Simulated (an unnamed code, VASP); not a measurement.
# Al3GaAs4 (alloy, x = 0.25, one random ordering in a cell of 16 atoms (invented)): VASP beside the unnamed code, part 2 of 2

Wanted: the spread between two codes on one cell, functional and k mesh. The cell is generated by rule, not measured, and may not be a known phase. The cell is taken from a series of runs on this material, whose earlier steps may have relaxed, scaled, displaced or heated it; both programs get it as it stands.

VASP 6.6.1 and the unnamed code.

So far. Step 2 (VASP: single point, r2SCAN, spin-orbit coupling): The run ends at a pressure of -0.01 GPa, with forces up to 0.016 eV/Å.

## Step 3: unnamed code: single point, r2SCAN, spin-orbit coupling

Level of this step: the unnamed code beside VASP: Kohn-Sham DFT, plane waves, r2SCAN, spin-orbit coupling (unnamed code).

The unnamed code runs on its PAW fully relativistic soft_1 files.

The same cell, functional, mesh and smearing now go to the unnamed code, which takes its cutoff from its data sets.

input.yaml

```yaml
crystal:
  lattice:
    - [4.015393406, 0.0, 0.0]
    - [0.0, 4.0129266222, 5.6695777727]
    - [0.0, -4.0129266222, 5.6695777727]
  atoms:
    - { symbol: Ga, position: [0.0, 8.91984e-05, 8.91984e-05] }
    - { symbol: Al, position: [0.5, 0.4993206923, 0.0006367365] }
    - { symbol: Al, position: [0.0, 0.4997803522, 0.4997803522] }
    - { symbol: Al, position: [0.5, 0.0006367365, 0.4993206923] }
    - { symbol: As, position: [0.0, 0.3756424783, 0.874832453] }
    - { symbol: As, position: [0.5, 0.8745541146, 0.8745541146] }
    - { symbol: As, position: [0.0, 0.874832453, 0.3756424783] }
    - { symbol: As, position: [0.5, 0.3751439746, 0.3751439746] }
kpoints:
  mp_grid: { grid: [6, 4, 4] }
  band_path:
    path:
      - [[0.0, 0.0, 0.0], [0.0, 0.5, 0.5], [0.0, 0.62475482, 0.37524518]]
      - [[0.0, 0.37524518, -0.37524518], [0.0, 0.0, 0.0], [0.5, 0.0, 0.0], [0.5, 0.37524518, -0.37524518]]
      - [[0.5, 0.62475482, 0.37524518], [0.5, 0.5, 0.5], [0.0, 0.5, 0.5]]
      - [[0.0, 0.0, 0.0], [0.0, 0.5, 0.0], [0.5, 0.5, 0.0], [0.5, 0.0, 0.0], [0.5, 0.5, 0.5]]
    npoints: 8
hamiltonian:
  xc: r2scan
  pseudopotentials: { kind: paw_fr, paw: { folder: soft_1 } }
scf:
  occupations: { method: gaussian, width: 0.01 }
  n_extra_bands: 28
output:
  eigenvalues: true
  boltztrap: { nscf_kmesh: [12, 8, 8] }
magnetization:
  noncollinear: true
  spin_orbit: true
checkpoint:
  read: start.run
  write: ck
  compress: false
  write_wavefunctions: false
  write_every: 100000
```

Launch:

```bash
$ dft run input.yaml --threads 4 --pin off --max-ram 10240MiB --backend cpu --events-out ev --progress --plain --runs-dir out
```

Numbers of over 12 decimals in the logs are rounded to 6 here.

The program printed:

```text
scf.n_extra_bands = 28 over 82 filled bands (N_el = 82.0): the run solves 110 bands
Engine: dft, x86_64-unknown-linux-gnu
Pseudopotentials: kind: paw_fr
Pseudopotential: Ga, paw, valence charge 13, recommended cutoff 500 eV (meta_gga), soft_1/Ga.paw
Pseudopotential: Al, paw, valence charge 3, recommended cutoff 500 eV (meta_gga), soft_1/Al.paw
Pseudopotential: As, paw, valence charge 15, recommended cutoff 500 eV (meta_gga), soft_1/As.paw
Functional definition: r2SCAN
  parameter k0 = 0.174
  parameter k1 = 0.065
  parameter a1 = 4.9479
  exchange = r2scan_x(k0 = k0, k1 = k1, a1 = a1)
  correlation = r2scan_c
non-collinear run that drives no moment, with spin-orbit: no starting moment large enough to seed its density (crystal.atoms[].spin), no starting occupations that ask for one, no magnetisation constraint and no magnetic field, so the semilocal B_xc is pinned to zero
Crystal: 8 atoms, lattice volume = 182.713 Å³
Basis set: ecut = 500 eV, 4689 PW (Γ), exchange–correlation on 120×216×216 points (64 copies of the dense FFT grid, shifted against one another)
Bands: 110, of which v1, the nominal top of the filled ones, is band 82 counted from 1 (81 counted from 0)
Symmetry: 4 space group operations + 4 with time reversal
Magnetic group: BNS 38.188 (UNI 286), of the structure as read, at distance tolerance 5.7e-5 Å
k-points: 28 of 96 (time reversal used)
Projection manifold: j_resolved (fully-relativistic pseudo-atomic orbitals)
Non-local potential: Ga, projectors of the file, resolved by j, l = 0: 2, l = 1: 4, l = 2: 6, l = 3: 2
Non-local potential: Al, projectors of the file, resolved by j, l = 0: 2, l = 1: 4, l = 2: 2
Non-local potential: As, projectors of the file, resolved by j, l = 0: 2, l = 1: 4, l = 2: 6, l = 3: 2
PAW form: soft (Blöchl's): semilocal exchange-correlation on the pseudo side does not see the compensation charge
PAW frozen core: Ga, regenerated for the run's functional (the file was generated under x = pbe(κ = 0.804, μ = 0.219515), c = pbe(β = 0.066725))
PAW frozen core: Al, regenerated for the run's functional (the file was generated under x = pbe(κ = 0.804, μ = 0.219515), c = pbe(β = 0.066725))
PAW frozen core: As, regenerated for the run's functional (the file was generated under x = pbe(κ = 0.804, μ = 0.219515), c = pbe(β = 0.066725))
PAW one-centre angular grid: Ga, 590 points (default); XC on 224 Gauss nodes
PAW one-centre angular grid: Al, 302 points (default); XC on 224 Gauss nodes
PAW one-centre angular grid: As, 590 points (default); XC on 315 of its mesh's 2695 points in the sphere
Initial density: read from a saved state, or passed on in memory by an earlier SCF of this step, an earlier step, the calling program or the single point that the run made first
Stability of the state it starts from, as read at its close in the noncollinear treatment: not read negative (Ritz values of 1 − χ₀K, real part plus size of imaginary part, from 0.93 to 1.1, by its mixing steps under the symmetry group of the SCF that read it)
Initial wavefunctions: pseudopotential atomic-orbital guess
Functional: x = r2scan, c = r2scan; τ floored in thin density (d = 2e-4 eV/Å³)
iter 1 solved again at ethr=1.22e-7 eV; its pass at ethr=3.10e-3 eV (dr2=1.00e-4 eV) is discarded
SCF iter   1: F=—  HF=-24859.569349 eV  |F-HF|=—  |Δ(HF+E_count)|=         —  Δρ=4.13e-6  dr2=3.51e-8  dr2_τ=1.37e-10  dr2_m=0.00e0 (ungated)  ethr=1.22e-7  |M|=0.00e0 ∫|m|=0.00e0 μB  |m|>n=0.0e0 m-floor=0.0e0 τ_xc=0.0e0  β_m=0.30  ⟨swp⟩=5.3  Hψ=23005  notcnv=0  defer=4
eigensolver tolerance schedule: the retry pair's looser diagonalisation over-reported the residual by 2853.48 of it (diagonalisation noise at 0.13 of the residual, at the tolerance the schedule requests for it); recorded, not acted on — ethr = c·dr2/N_el stays at c = 1.0e-1
preconditioner: auto → Resta (q_TF=auto, 2.387 Å⁻¹)  ε∞=3.0  [insulator: Δε(μ)=1.479 eV  Ē_g=12.509 eV  σ=0.010 eV  W_gap=1.00  n_scr=36 (ndim 8)  ℏωp=17.8 eV  f_vac=0.018  D(μ)=0.00/eV (n_scr^D=0)  ε∞_Penn≈3.0]
spin=Noncollinear: Resta preconditioning applied to the charge; magnetization (m_x, m_y, m_z) channels mix plain (no charge-response kernel on spin).
SCF iter   2: F=—  HF=-24859.569373 eV  |F-HF|=—  |Δ(HF+E_count)|=   2.37e-5  Δρ=3.08e-6  dr2=1.85e-8  dr2_τ=2.15e-11  dr2_m=0.00e0 (ungated)  ethr=4.28e-11  |M|=0.00e0 ∫|m|=0.00e0 μB  |m|>n=0.0e0 m-floor=0.0e0 τ_xc=0.0e0  β_m=0.55  ⟨swp⟩=6.1  Hψ=11502  notcnv=0
SCF iter   3: F=-24859.569373 eV  HF=-24859.569373 eV  |F-HF|=1.56e-9  |Δ(HF+E_count)|=   1.47e-8  Δρ=1.67e-6  dr2=4.10e-9  dr2_τ=1.03e-11  dr2_m=0.00e0 (ungated)  ethr=2.25e-11  |M|=0.00e0 ∫|m|=0.00e0 μB  |m|>n=0.0e0 m-floor=0.0e0 τ_xc=0.0e0  ⟨swp⟩=1.0  Hψ=8249  notcnv=0
SCF 1 converged in 3 iterations: F = -24859.569373 eV  dr2 = 4.10e-9
  greatest PAW one-centre occupation: 0.999 electrons in one spin orbital (limit 2), on the As atom at site 5 (counted from 0), in its partial waves of l = 2
NSCF: frozen V_eff on 92 k-points
NSCF: frozen V_eff on 147 k-points
SCF converged after 3 iterations
Magnetization: |M| = 0.0000 μB,  M = (+0.0000, +0.0000, +0.0000) μB
Absolute magnetization: 0.0000 μB (∫|m|)
  site 0: m = (+0.0000, +0.0000, +0.0000) μB, |m| = 0.0000 μB  (R = 1.01 Å)
  site 1: m = (+0.0000, +0.0000, +0.0000) μB, |m| = 0.0000 μB  (R = 1.01 Å)
  site 2: m = (+0.0000, +0.0000, +0.0000) μB, |m| = 0.0000 μB  (R = 1.01 Å)
  site 3: m = (+0.0000, +0.0000, +0.0000) μB, |m| = 0.0000 μB  (R = 1.01 Å)
  site 4: m = (+0.0000, +0.0000, +0.0000) μB, |m| = 0.0000 μB  (R = 1.01 Å)
  site 5: m = (+0.0000, +0.0000, +0.0000) μB, |m| = 0.0000 μB  (R = 1.01 Å)
  site 6: m = (+0.0000, +0.0000, +0.0000) μB, |m| = 0.0000 μB  (R = 1.01 Å)
  site 7: m = (+0.0000, +0.0000, +0.0000) μB, |m| = 0.0000 μB  (R = 1.01 Å)
Free energy (F): -24859.569373 eV
Harris-Foulkes:  -24859.569373 eV  (|F-HF|=1.56e-9)
Internal energy: -24859.569373 eV  (E = F + TS)
E sigma→0 (E₀):  -24859.569373 eV
Fermi energy:    7.088125 eV
--- Per-component energies (eV) ---
  E_band       = -1201.055234
  E_kinetic    = 572.328907
  E_local      = -11328.517493  (includes V_loc(G=0)·N_el)
  E_nonlocal   = -1634.095683
  E_hartree    = 6280.199331
  E_xc         = -428.402691
  E_vxc        = -466.389990  (∫ρ·V_xc dr)
  E_paw        = -11516.626434  (= ΣΔE_a)
  E_vpaw       = -927.698417  (= ΣTr[D̂ρ^β])
  E_aug_tail   = 0.000112  (compensation charges beyond the density's cutoff)
  E_vtau       = 22.916889  (kinetic-family band-sum trace: ∫τ·v_τ [+ j·A + Jᵃ·Aᵃ] dr)
  E_ewald      = -6797.874764
  E_core_change = -6.580657  (= ΣΔE_core)
  E_smearing   = -0.000000  (= −TS)
  E_closure    = 0.000000  (closes the sum)
  Σ components = -24859.569373   (vs F -24859.569373, Δ=0.00e0)
--- Band table (eV; the first three rows and the last of 28) ---
  k-point 0: bands = [... 78 lower, 6.3444, 6.3444, 6.3488, 6.3488, 7.8274, 7.8274, 8.0715, 8.0715, ... 24 higher]
  k-point 1: bands = [... 78 lower, 5.9807, 5.9820, 6.1682, 6.1686, 8.3205, 8.3271, 8.5773, 8.5811, ... 24 higher]
  k-point 2: bands = [... 78 lower, 5.7176, 5.7176, 5.8807, 5.8807, 8.6410, 8.6410, 9.1098, 9.1098, ... 24 higher]
  k-point 27: bands = [... 78 lower, 5.3910, 5.3910, 5.4359, 5.4359, 7.9584, 7.9584, 8.0462, 8.0462, ... 24 higher]
```

Wall time 14 min (4 threads of Intel Xeon at 2.50GHz (Skylake/Cascade Lake), shared host); peak memory 4.3 GiB.

## Step 4: Comparison

Known differences besides the potentials themselves: spin-orbit coupling enters by fully relativistic files in the unnamed code and inside the spheres in VASP; VASP keeps PBE cores, the unnamed code makes them for the functional; the data sets hold 82 valence electrons in the unnamed code (on its PAW fully relativistic soft_1 files) and 42 in VASP; the cutoff is 500 eV in the unnamed code and 440 eV in VASP. Total energies have different zeros and are not compared.

Compared:

```
              quantity  unnamed  VASP  difference
gap on the k mesh (eV)   1.479  1.462      +0.016
```

A gap on the mesh is an upper bound, since the band edges may lie between its points.

## Step 5: What came out

```yaml
difference_in_gap_on_the_k_mesh_single_point_r2scan_spin_orbit_coupling: 0.016 eV
```

What this shows: The difference in gap on the k mesh is 0.016 eV (single point, r2SCAN, spin-orbit coupling), within the 0.08 eV picked in this series as the mark of a large difference. The data sets hold unlike numbers of valence electrons (82 in the unnamed code and 42 in VASP), so part of the differences may come from the potentials. Such differences can come from data sets, numerical settings and the points named under the comparisons, not from the functional's error against experiment.

[Lines on the potential files, build, host, timing and source positions are cut from VASP's logs without a mark.]

[Logs are printed without paths, hosts, clocks, repeated set-up lines and the standing remarks that a program may print on its own settings, such as how far it seeks lower states.]

[Hosts, paths, dates, database ids (printed as entryN), source tags and the programs' standing remarks are cut or masked in the printed files.]

[VASP runs that did not converge can be left out without a line of their own.]
